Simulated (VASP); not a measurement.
All values below come from LDA (Ceperley-Alder, Perdew-Zunger), VASP's LDA PAW potentials (set 64) (plane waves; VASP).

Input for VASP

**INCAR**
```
! general
SYSTEM  = CaF2
PREC    = Accurate
ENCUT   = 520
LREAL   = F
LASPH   = T
NBANDS  = 48

! electronic loop
EDIFF   = 1E-7
NELM    = 100
ALGO    = Normal

! smearing
ISMEAR  = 0
SIGMA   = 0.01

! output
LWAVE   = F
LCHARG  = F
NEDOS   = 1001

! other
LOPTICS = T
CSHIFT  = 0.1
```

**KPOINTS**
```
Automatic mesh
0
Gamma
9 9 9
0 0 0
```

### POSCAR
```
CaF2
1
    0.0000000000     2.6688414330     2.6688414330
    2.6688414330     0.0000000000     2.6688414330
    2.6688414330     2.6688414330     0.0000000000
Ca F
1 2
Direct
  0.0000000000   1.0000000000   0.0000000000
  0.2500000000   0.2500000000   0.2500000000
  0.7500000000   0.7500000000   0.7500000000
```

POTCAR, in this order: Ca_sv F (LDA.64 set). Program: vasp_std.

Question: What will the output report for the number of irreducible k-points (NKPTS), largest plane-wave count, number of space-group operations, FFT grid (NGX, NGY, NGZ)?

Answer: 
The number of irreducible k-points (NKPTS) is 35, the largest plane-wave count is 1035 and the number of space-group operations comes out as 48. The FFT grid (NGX, NGY, NGZ) is 28 × 28 × 28.

The compound is CaF2 in the fluorite structure. It was relaxed first, which changed the volume by -7 %.
